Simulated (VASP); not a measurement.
VASP runs on La2Cu2I (space group P-6m2) share one base input (LDA (Ceperley-Alder, Perdew-Zunger), plane waves, VASP's LDA PAW potentials (set 64)) and change the settings named in each case.

### POSCAR
```
La2Cu2I
4.287440
  1.0000000000   0.0000000000   0.0000000000
 -0.5000000000   0.8660254138   0.0000000000
  0.0000000000   0.0000000000   2.0236807979
La Cu I
2 2 1
Cartesian
 -0.0000005000   0.5773505645   0.4157854567
 -0.0000005000   0.5773505645   1.6078953411
  0.5000005000   0.2886748492   0.0000000000
  0.0000000000   0.0000000000   0.0000000000
  0.0000000000   0.0000000000   1.0118403989
```

INCAR:
```
SYSTEM = La2Cu2I
PREC = Accurate; ENCUT = 300; LREAL = .FALSE.
LASPH = .TRUE.
EDIFF = 1E-6; NELM = 100; ALGO = Normal
LMAXMIX = 6
ISMEAR = -1; SIGMA = 0.1
ISIF = 2
LWAVE = .FALSE.; LCHARG = .FALSE.
```

File KPOINTS:
```
Automatic
0
gamma
7 7 3
0 0 0
```

POTCAR, in this order: La Cu I (LDA.64 set). Program: vasp_std.

```tsv
change	E(σ→0) (eV/atom)	pressure (GPa)	−TS (eV)
base run	-5.0784	-4.43	-0.1191
GGA = PS, POTCAR La Cu I (PBE.64 set)	-4.7912	-2.61	-0.1150
GGA_COMPAT = .FALSE., LNONCOLLINEAR = .TRUE., LSORBIT = .TRUE., MAGMOM = 0.0 0.0 0.0 0.0 0.0 0.0 0.0 0.0 0.0 0.0 0.0 0.0 0.0 0.0 0.0, program vasp_ncl	-5.2305	[?]	-0.1191
KPOINTS 3×3×2 Γ-centred mesh	-5.0481	-4.30	-0.1850
LDAU = .TRUE., LDAUJ = 0 0 0, LDAUL = -1 2 -1, LDAUTYPE = 2, LDAUU = 0 4.0 0	-4.4847	-4.31	-0.1317
```

**Question.** What belongs in the gaps?

**Answer.** 
- GGA_COMPAT = .FALSE., LNONCOLLINEAR = .TRUE., LSORBIT = .TRUE., MAGMOM = 0.0 0.0 0.0 0.0 0.0 0.0 0.0 0.0 0.0 0.0 0.0 0.0 0.0 0.0 0.0, program vasp_ncl, pressure (GPa): -4.57

Energies of different potentials or functionals have different zeros.  Unless said otherwise, spin-orbit coupling is left out, though it shifts the bands of the heavy elements here. At 300 eV the pressure can carry a Pulay error.

Left out are runs that ran out of time, are held back, or changed the cell or the kind of run, fixed moments of cells without a moment, rows past the twelfth, gaps on odd meshes, pressures of charged cells and columns that move by less than the noise.

The structure comes from a computed database's La2Cu2I entry (P-6m2); how it stands against other phases isn't given here. The cell was not relaxed at this level.
